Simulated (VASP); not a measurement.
Method: PBE GGA, VASP's PBE PAW potentials (set 64) (plane waves; VASP).

Input for VASP

**POSCAR**
```
WS2 bilayer
1
    3.1881041551     0.0000000000     0.0000000000
   -1.5940520775     2.7609791656     0.0000000000
    0.0000000000     0.0000000000    28.5879510156
W S
2 4
Direct
  0.6666670000   0.3333330000   0.3783280000
  0.3333330000   0.6666670000   0.6216720000
  0.3333330000   0.6666670000   0.4406240000
  0.3333330000   0.6666670000   0.3160320000
  0.6666670000   0.3333330000   0.6839680000
  0.6666670000   0.3333330000   0.5593760000
```

### KPOINTS
```
Automatic
0
gamma
 12 12 1
```

### INCAR
```
SYSTEM = WS2 bilayer
PREC = Normal; ENCUT = 400; LREAL = .FALSE.
LASPH = .TRUE.
EDIFF = 1E-5; NELM = 100; NELMIN = 4
ALGO = Normal; LMAXMIX = 6
ISMEAR = 0; SIGMA = 0.05
GGA = PE
IBRION = 2; NSW = 50; ISIF = 4
EDIFFG = -0.03
LWAVE = .TRUE.; LCHARG = .FALSE.
```

POTCAR, in this order: W_sv S (PBE.64 set). Program: vasp_std.

Output of the run:

File OUTCAR:
```
 ion  position               nearest neighbor table
   1  0.667  0.333  0.378-   3 2.56   4 2.56   3 2.56   4 2.56   3 2.56   4 2.56
   2  0.333  0.667  0.622-   6 2.56   5 2.56   6 2.56   5 2.56   6 2.56   5 2.56
   3  0.333  0.667  0.441-   1 2.56   1 2.56   1 2.56
   4  0.333  0.667  0.316-   1 2.56   1 2.56   1 2.56
   5  0.667  0.333  0.684-   2 2.56   2 2.56   2 2.56
   6  0.667  0.333  0.559-   2 2.56   2 2.56   2 2.56
  LATTYP: Found a hexagonal cell.
 ALAT       =     3.1881041551
 C/A-ratio  =     8.9670693380
 Subroutine PRICEL returns:
 Original cell was already a primitive cell.
 Subroutine GETGRP returns: Found 12 space group operations
The static configuration has the point symmetry D_3d.
The dynamic configuration has the point symmetry D_3d.
 Subroutine INISYM returns: Found 12 space group operations
 Subroutine IBZKPT returns following result:
 Found     19 irreducible k-points:

 Following reciprocal coordinates:
            Coordinates               Weight
  0.000000  0.000000  0.000000      1.000000
  0.083333  0.000000  0.000000      6.000000
  0.166667  0.000000  0.000000      6.000000
  0.250000  0.000000  0.000000      6.000000
  0.333333 -0.000000  0.000000      6.000000
  0.416667 -0.000000  0.000000      6.000000
  0.500000  0.000000  0.000000      3.000000
  0.083333  0.083333  0.000000      6.000000
  0.166667  0.083333  0.000000     12.000000
  0.250000  0.083333  0.000000     12.000000
  0.333333  0.083333  0.000000     12.000000
  0.416667  0.083333  0.000000     12.000000
  0.166667  0.166667  0.000000      6.000000
  0.250000  0.166667  0.000000     12.000000
  0.333333  0.166667  0.000000     12.000000
  0.416667  0.166667  0.000000      6.000000
  0.250000  0.250000  0.000000      6.000000
  0.333333  0.250000  0.000000     12.000000
  0.333333  0.333333  0.000000      2.000000
   k-points           NKPTS =     19   k-points in BZ     NKDIM =     19   number of bands    NBANDS=     31
   number of dos      NEDOS =    301   number of ions     NIONS =      6
   total plane-waves  NPLWV =  35840
   dimension x,y,z NGX =    16 NGY =   16 NGZ =  140
   dimension x,y,z NGXF=    32 NGYF=   32 NGZF=  280
   ions per type =               2   4
   PREC   = normal    normal or accurate (medium, high low for compatibility)
   ISTART =      0    job   : 0-new  1-cont  2-samecut
   ICHARG =      2    charge: 1-file 2-atom 10-const
   ISPIN  =      1    spin polarized calculation?
   LNONCOLLINEAR =      F non collinear calculations
   LSORBIT =      F    spin-orbit coupling
   INIWAV =      1    electr: 0-lowe 1-rand  2-diag
   ENCUT  =  400.0 eV  29.40 Ry    5.42 a.u.   5.20  5.20 46.62*2*pi/ulx,y,z
   NELM   =    100;   NELMIN=  4; NELMDL= -5     # of ELM steps
   EDIFF  = 0.1E-04   stopping-criterion for ELM
   LREAL  =      F    real-space projection
   NLSPLINE    = F    spline interpolate recip. space projectors
   LMAXMIX     =    6 max onsite mixed and CHGCAR
   VOSKOWN=      0    Vosko Wilk Nusair interpolation
   EDIFFG = -.3E-01   stopping-criterion for IOM
   NSW    =     50    number of steps for IOM
   NBLOCK =      1;   KBLOCK =     50    inner block; outer block
   IBRION =      2    ionic relax: 0-MD 1-quasi-New 2-CG
   NFREE  =      1    steps in history (QN), initial steepest desc. (CG)
   ISIF   =      4    stress and relaxation
   ISYM   =      2    0-nonsym 1-usesym 2-fastsym
   TEIN   =    0.0    initial temperature
   TEBEG  =    0.0;   TEEND  =   0.0 temperature during run
   SMASS  =  -3.00    Nose mass-parameter (am)
   PSTRESS=    0.0 pullay stress
   NELECT =      52.0000    total number of electrons
   EFERMI =   0.00;   METHOD = LEGACY
   ISMEAR =     0;   SIGMA  =   0.05  broadening in eV -4-tet -1-fermi 0-gaus
   IALGO  =     38    algorithm
...
```

OSZICAR:
```
...
DAV:  15    -0.472266796836E+02   -0.28429E-05   -0.14998E-07   680   0.171E-03
   5 F= -.47226680E+02 E0= -.47226680E+02  d E =-.113628E+00
       N       E                     dE             d eps       ncg     rms          rms(c)
DAV:   1    -0.477418191041E+02   -0.51514E+00   -0.41949E+01  1178   0.378E+01    0.897E+00
DAV:   2    -0.474412242997E+02    0.30059E+00   -0.31841E+00  1215   0.105E+01    0.332E+00
DAV:   3    -0.473780563214E+02    0.63168E-01   -0.16704E-01  1431   0.248E+00    0.207E+00
DAV:   4    -0.473322902698E+02    0.45766E-01   -0.22161E-01  1394   0.229E+00    0.906E-01
DAV:   5    -0.473279459059E+02    0.43444E-02   -0.21751E-02  1497   0.901E-01    0.412E-01
DAV:   6    -0.473269580713E+02    0.98783E-03   -0.14994E-03  1670   0.211E-01    0.266E-01
DAV:   7    -0.473258141314E+02    0.11439E-02   -0.25333E-03  1478   0.231E-01    0.118E-01
DAV:   8    -0.473257213397E+02    0.92792E-04   -0.28050E-04  1440   0.909E-02    0.753E-02
DAV:   9    -0.473257273439E+02   -0.60042E-05   -0.74130E-05  1252   0.328E-02
   6 F= -.47325727E+02 E0= -.47325727E+02  d E =-.212676E+00
       N       E                     dE             d eps       ncg     rms          rms(c)
DAV:   1    -0.473494100644E+02   -0.23689E-01   -0.20411E+00  1178   0.828E+00    0.168E+00
DAV:   2    -0.473331279108E+02    0.16282E-01   -0.14645E-01  1237   0.223E+00    0.674E-01
DAV:   3    -0.473298739463E+02    0.32540E-02   -0.76792E-03  1432   0.525E-01    0.399E-01
DAV:   4    -0.473278609113E+02    0.20130E-02   -0.10141E-02  1416   0.501E-01    0.181E-01
DAV:   5    -0.473276557178E+02    0.20519E-03   -0.11183E-03  1470   0.205E-01    0.705E-02
DAV:   6    -0.473276172268E+02    0.38491E-04   -0.77709E-05  1351   0.465E-02    0.459E-02
DAV:   7    -0.473275965016E+02    0.20725E-04   -0.86985E-05  1353   0.435E-02    0.233E-02
DAV:   8    -0.473276273400E+02   -0.30838E-04   -0.16833E-05  1113   0.187E-02    0.146E-02
DAV:   9    -0.473276798825E+02   -0.52543E-04   -0.87080E-06   880   0.121E-02    0.675E-03
DAV:  10    -0.473277704976E+02   -0.90615E-04   -0.12608E-05   995   0.112E-02    0.403E-03
DAV:  11    -0.473278225699E+02   -0.52072E-04   -0.31801E-06   829   0.631E-03    0.488E-03
DAV:  12    -0.473278504581E+02   -0.27888E-04   -0.15768E-06   792   0.452E-03    0.233E-03
DAV:  13    -0.473278664921E+02   -0.16034E-04   -0.88592E-07   764   0.402E-03    0.549E-04
DAV:  14    -0.473278718337E+02   -0.53415E-05   -0.39563E-07   701   0.254E-03
   7 F= -.47327872E+02 E0= -.47327872E+02  d E =-.214820E+00
       N       E                     dE             d eps       ncg     rms          rms(c)
DAV:   1    -0.479128405810E+02   -0.58497E+00   -0.18267E+01  1202   0.307E+01    0.449E+00
DAV:   2    -0.474576439396E+02    0.45520E+00   -0.24048E+00  1499   0.882E+00    0.296E+00
DAV:   3    -0.473807559268E+02    0.76888E-01   -0.17990E-01  1532   0.255E+00    0.123E+00
DAV:   4    -0.473280190406E+02    0.52737E-01   -0.16479E-01  1396   0.200E+00    0.902E-01
DAV:   5    -0.473254779471E+02    0.25411E-02   -0.95156E-03  1598   0.586E-01    0.596E-01
DAV:   6    -0.473230522870E+02    0.24257E-02   -0.19477E-03  1634   0.219E-01    0.315E-01
DAV:   7    -0.473216032381E+02    0.14490E-02   -0.25987E-03  1604   0.226E-01    0.205E-01
DAV:   8    -0.473214615018E+02    0.14174E-03   -0.18019E-04  1257   0.693E-02    0.124E-01
DAV:   9    -0.473213593150E+02    0.10219E-03   -0.43306E-04  1215   0.782E-02    0.503E-02
DAV:  10    -0.473213964173E+02   -0.37102E-04   -0.63329E-05  1336   0.336E-02    0.232E-02
DAV:  11    -0.473216226871E+02   -0.22627E-03   -0.62683E-05  1341   0.352E-02    0.202E-02
DAV:  12    -0.473217134136E+02   -0.90727E-04   -0.92032E-06   978   0.159E-02    0.182E-02
DAV:  13    -0.473217783345E+02   -0.64921E-04   -0.76416E-06   920   0.110E-02    0.853E-03
DAV:  14    -0.473218555814E+02   -0.77247E-04   -0.68952E-06   978   0.107E-02    0.877E-03
DAV:  15    -0.473218959397E+02   -0.40358E-04   -0.14547E-06   876   0.698E-03    0.506E-03
DAV:  16    -0.473219233379E+02   -0.27398E-04   -0.16200E-06   911   0.610E-03    0.125E-03
DAV:  17    -0.473219294547E+02   -0.61168E-05   -0.37785E-07   834   0.285E-03
   8 F= -.47321929E+02 E0= -.47321929E+02  d E =0.594238E-02
       N       E                     dE             d eps       ncg     rms          rms(c)
DAV:   1    -0.474993869076E+02   -0.17746E+00   -0.49960E+00  1202   0.162E+01    0.213E+00
DAV:   2    -0.473832362009E+02    0.11615E+00   -0.53533E-01  1452   0.421E+00    0.143E+00
DAV:   3    -0.473636489578E+02    0.19587E-01   -0.41609E-02  1490   0.121E+00    0.623E-01
DAV:   4    -0.473503100424E+02    0.13339E-01   -0.36853E-02  1410   0.952E-01    0.418E-01
DAV:   5    -0.473496658360E+02    0.64421E-03   -0.26407E-03  1583   0.310E-01    0.251E-01
DAV:   6    -0.473495007708E+02    0.16507E-03   -0.50949E-04  1523   0.118E-01    0.119E-01
DAV:   7    -0.473496075610E+02   -0.10679E-03   -0.47596E-04  1523   0.974E-02    0.752E-02
DAV:   8    -0.473497428314E+02   -0.13527E-03   -0.54008E-05  1235   0.350E-02    0.424E-02
DAV:   9    -0.473500023861E+02   -0.25955E-03   -0.14790E-04  1173   0.453E-02    0.193E-02
DAV:  10    -0.473501096767E+02   -0.10729E-03   -0.25527E-05  1148   0.187E-02    0.897E-03
DAV:  11    -0.473502497956E+02   -0.14012E-03   -0.45283E-05  1121   0.199E-02    0.676E-03
DAV:  12    -0.473502809241E+02   -0.31128E-04   -0.64580E-06  1011   0.801E-03    0.631E-03
DAV:  13    -0.473502942790E+02   -0.13355E-04   -0.18352E-06   876   0.551E-03    0.286E-03
DAV:  14    -0.473503074280E+02   -0.13149E-04   -0.19648E-06   912   0.518E-03    0.348E-03
DAV:  15    -0.473503100915E+02   -0.26636E-05   -0.30100E-07   743   0.268E-03
   9 F= -.47350310E+02 E0= -.47350310E+02  d E =-.224383E-01
       N       E                     dE             d eps       ncg     rms          rms(c)
DAV:   1    -0.473503585567E+02   -0.51129E-04   -0.16189E-03  1229   0.290E-01    0.393E-02
DAV:   2    -0.473503209226E+02    0.37634E-04   -0.18083E-04  1474   0.772E-02    0.269E-02
DAV:   3    -0.473503143663E+02    0.65563E-05   -0.11662E-05   856   0.219E-02    0.124E-02
DAV:   4    -0.473503089854E+02    0.53810E-05   -0.18743E-05   887   0.212E-02
  10 F= -.47350309E+02 E0= -.47350309E+02  d E =-.224372E-01
       N       E                     dE             d eps       ncg     rms          rms(c)
DAV:   1    -0.473501952552E+02    0.11911E-03   -0.85585E-02  1178   0.261E+00    0.258E-01
DAV:   2    -0.473505542186E+02   -0.35896E-03   -0.10031E-02  1367   0.656E-01    0.116E-01
DAV:   3    -0.473504798820E+02    0.74337E-04   -0.28067E-04  1406   0.122E-01    0.652E-02
DAV:   4    -0.473504313782E+02    0.48504E-04   -0.13354E-04  1281   0.587E-02    0.215E-02
DAV:   5    -0.473504271020E+02    0.42762E-05   -0.15877E-05   922   0.284E-02
  11 F= -.47350427E+02 E0= -.47350427E+02  d E =-.118117E-03
       N       E                     dE             d eps       ncg     rms          rms(c)
DAV:   1    -0.473504327607E+02   -0.13825E-05   -0.14506E-02  1185   0.107E+00    0.108E-01
DAV:   2    -0.473505098530E+02   -0.77092E-04   -0.16721E-03  1353   0.269E-01    0.466E-02
DAV:   3    -0.473505031284E+02    0.67246E-05   -0.44444E-05  1198   0.492E-02    0.272E-02
DAV:   4    -0.473505027204E+02    0.40798E-06   -0.23034E-05   986   0.278E-02
  12 F= -.47350503E+02 E0= -.47350503E+02  d E =-.193735E-03
       N       E                     dE             d eps       ncg     rms          rms(c)
DAV:   1    -0.473503424675E+02    0.16066E-03   -0.29229E-02  1206   0.146E+00    0.150E-01
DAV:   2    -0.473505850803E+02   -0.24261E-03   -0.28714E-03  1283   0.329E-01    0.640E-02
DAV:   3    -0.473505812803E+02    0.38000E-05   -0.55926E-05  1414   0.604E-02    0.403E-02
DAV:   4    -0.473505807236E+02    0.55672E-06   -0.20119E-05   998   0.228E-02
  13 F= -.47350581E+02 E0= -.47350581E+02  d E =-.780032E-04
```

File OUTCAR:
```
------------------------ aborting loop because EDIFF is reached ----------------------------------------
  FORCE on cell =-STRESS in cart. coord.  units (eV):
  Direction    XX          YY          ZZ          XY          YZ          ZX
  --------------------------------------------------------------------------------------
  Total        0.0964863      0.0964863     -0.0528763      0.0000000     -0.0000000      0.0000000
  in kB        0.6143243      0.6143243     -0.3366614      0.0000000     -0.0000000      0.0000000
  external PRESSURE =       0.2973290 kB  Pullay stress =       0.0000000 kB
  volume of cell :      251.64
      direct lattice vectors                 reciprocal lattice vectors
     3.185303499 -0.000000000  0.000000000     0.313941827  0.181254399 -0.000000000
    -1.592651750  2.758553737 -0.000000000     0.000000000  0.362508798  0.000000000
     0.000000000 -0.000000000 28.638244525    -0.000000000  0.000000000  0.034918341
 POSITION                                       TOTAL-FORCE (eV/Angst)
 -----------------------------------------------------------------------------------
      1.59265      0.91952     10.83050        -0.000000     -0.000000      0.008991
     -0.00000      1.83904     17.80774         0.000000      0.000000     -0.008991
     -0.00000      1.83904     12.40360        -0.000000      0.000000     -0.025079
     -0.00000      1.83904      9.25827         0.000000      0.000000      0.003832
      1.59265      0.91952     19.37998         0.000000     -0.000000     -0.003832
      1.59265      0.91952     16.23465         0.000000     -0.000000      0.025079
 -----------------------------------------------------------------------------------
    total drift:                                0.000000     -0.000000      0.000000
  FREE ENERGIE OF THE ION-ELECTRON SYSTEM (eV)
  ---------------------------------------------------
  free  energy   TOTEN  =       -47.3505807236 eV

  energy  without entropy=      -47.3505807236  energy(sigma->0) =      -47.35058072

 reached required accuracy - stopping structural energy minimisation
```
(Selected blocks of OUTCAR.)

### CONTCAR
```
WS2 bilayer
   1.00000000000000
     3.1853034991357938   -0.0000000000129849    0.0000000000000000
    -1.5926517495291856    2.7585537365921353   -0.0000000000000000
     0.0000000000000000   -0.0000000000000000   28.6382445248719790
  W               S
     2     4
Direct
     0.6666669999999968    0.3333330000000032    0.3781831194020095
     0.3333330000000032    0.6666669999999968    0.6218168805979907
     0.3333330000000032    0.6666669999999968    0.4331130796278245
     0.3333330000000032    0.6666669999999968    0.3232833538885724
     0.6666669999999968    0.3333330000000032    0.6767166461114277
     0.6666669999999968    0.3333330000000032    0.5668869203721753
```

The cell is a sheet with vacuum, built from WS2 (2H layered).
